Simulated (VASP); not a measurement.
Method: PBE GGA, VASP's PBE PAW potentials (set 64) (plane waves; VASP).

Input for VASP

### KPOINTS
```
K-points
0
Gamma
  1 1 1
0 0 0
```

**INCAR**
```
! general
SYSTEM  = NH3
PREC    = Normal
ENCUT   = 450
LREAL   = Auto   ! projection in real space or not
LASPH   = T   ! aspherical one-centre terms
SYMPREC = 1E-4

! electronic loop
EDIFF   = 1E-6
NELM    = 100   ! most electronic steps
NELMIN  = 4
ALGO    = Normal   ! blocked Davidson

! smearing
ISMEAR  = 0
SIGMA   = 0.05

! functional
GGA     = PE   ! PBE

! output
LWAVE   = T
LCHARG  = F
LORBIT  = 11
LVHAR   = T
```

### POSCAR
```
NH3
1
   12.0000000000     0.0000000000     0.0000000000
    0.0000000000    12.5000000000     0.0000000000
    0.0000000000     0.0000000000    13.0000000000
N H
1 3
Direct
  0.5000000000   0.4812043815   0.5150810494
  0.5000000000   0.5567720479   0.4850125057
  0.5681635660   0.4434222853   0.4850192225
  0.4318364340   0.4434222853   0.4850192225
```

POTCAR, in this order: N H (PBE.64 set). Program: vasp_gam. Read from the step before: WAVECAR.

The resulting files:

File OSZICAR:
```
       N       E                     dE             d eps       ncg     rms          rms(c)
DAV:   1    -0.195443463451E+02   -0.19544E+02   -0.97914E-07    24   0.557E-03    0.975E-04
DAV:   2    -0.195443463209E+02    0.24121E-07   -0.12074E-07    16   0.215E-03    0.261E-04
DAV:   3    -0.195443463208E+02    0.14035E-09   -0.19232E-09    32   0.396E-04    0.113E-04
DAV:   4    -0.195443463211E+02   -0.31815E-09    0.18028E-10    16   0.861E-05
   1 F= -.19544346E+02 E0= -.19544346E+02  d E =-.137236E-11
```

### OUTCAR
```
------------------------ aborting loop because EDIFF is reached ----------------------------------------
  FORCE on cell =-STRESS in cart. coord.  units (eV):
  Direction    XX          YY          ZZ          XY          YZ          ZX
  --------------------------------------------------------------------------------------
  Total       -0.2227983     -0.2320583     -0.2891306      0.0000000     -0.0021233      0.0000000
  in kB       -0.1830576     -0.1906660     -0.2375582      0.0000000     -0.0017445      0.0000000
  external PRESSURE =      -0.2037606 kB  Pullay stress =       0.0000000 kB
  volume of cell :     1950.00
      direct lattice vectors                 reciprocal lattice vectors
    12.000000000  0.000000000  0.000000000     0.083333333  0.000000000  0.000000000
     0.000000000 12.500000000  0.000000000     0.000000000  0.080000000  0.000000000
     0.000000000  0.000000000 13.000000000     0.000000000  0.000000000  0.076923077
 POSITION                                       TOTAL-FORCE (eV/Angst)
 -----------------------------------------------------------------------------------
      6.00000      6.01505      6.69605         0.000000      0.007185     -0.025610
      6.00000      6.95965      6.30516         0.000000     -0.000574      0.009466
      6.81796      5.54278      6.30525         0.004468     -0.003305      0.008072
      5.18204      5.54278      6.30525        -0.004468     -0.003305      0.008072
 -----------------------------------------------------------------------------------
    total drift:                                0.000000      0.003873      0.003453
  FREE ENERGIE OF THE ION-ELECTRON SYSTEM (eV)
  ---------------------------------------------------
  free  energy   TOTEN  =       -19.5443463211 eV

  energy  without entropy=      -19.5443463211  energy(sigma->0) =      -19.54434632

 total charge

# of ion       s       p       d       tot
------------------------------------------
    1        1.240   2.691   0.000   3.931
    2        0.644   0.079   0.000   0.724
    3        0.644   0.079   0.000   0.724
    4        0.644   0.079   0.000   0.724
--------------------------------------------------
tot          3.174   2.929   0.000   6.103
```
(Selected blocks of OUTCAR.)

### OUTCAR
```
 val. band max:       -6.1300545258   @ k =   0.0000   0.0000   0.0000

 cond. band min:      -0.7530559391   @ k =   0.0000   0.0000   0.0000


 Fermi energy:        -5.8864031668

 k-point     1 :       0.0000    0.0000    0.0000
  band No.  band energies     occupation
      1     -21.0872      2.00000
      2     -11.1741      2.00000
      3     -11.1735      2.00000
      4      -6.1301      2.00000
      5      -0.7531      0.00000
      6       0.3080      0.00000
      7       0.5732      0.00000
      8       0.6762      0.00000
```

The cell is a molecule in a box, held fixed, so the printed stress and pressure say nothing about an equilibrium volume.
